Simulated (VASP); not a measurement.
The cell holds one PbTe (rock salt) (100) slab, with vacuum along c, ions free to move until forces fall under 0.03 eV/Å, no reconstruction beyond this cell, dipole correction on.

Consider the following.

```yaml
crystal:
  lattice:
    - [4.55488, 0.00000, 0.00000]
    - [0.00000, 4.55488, 0.00000]
    - [0.00000, 0.00000, 27.84033]
  atoms:
    - { symbol: Te, position: [0.00000, 0.50000, 0.44324] }
    - { symbol: Te, position: [0.50000, 0.00000, 0.32505] }
    - { symbol: Te, position: [0.00000, 0.50000, 0.67495] }
    - { symbol: Te, position: [0.50000, 0.00000, 0.55676] }
    - { symbol: Pb, position: [0.00000, 0.50000, 0.33412] }
    - { symbol: Pb, position: [0.50000, 0.00000, 0.43563] }
    - { symbol: Pb, position: [0.00000, 0.50000, 0.56437] }
    - { symbol: Pb, position: [0.50000, 0.00000, 0.66588] }
```

These are PBEsol GGA, VASP's PBE PAW potentials (set 64) (plane waves; VASP) values and carry that method's errors. Run with 400 eV cut-off, 5×5×1 Γ-centred mesh, Gaussian smearing of 0.050 eV, potentials Te Pb_d.

Slab and bulk use different k-meshes, so the surface energy is good to a few per cent at best.

### Question
Predict its surface energy.

### Answer

The surface energy is 0.22 J/m².

The cell is a thin slab with vacuum, built from PbTe (rock salt): (100) face.
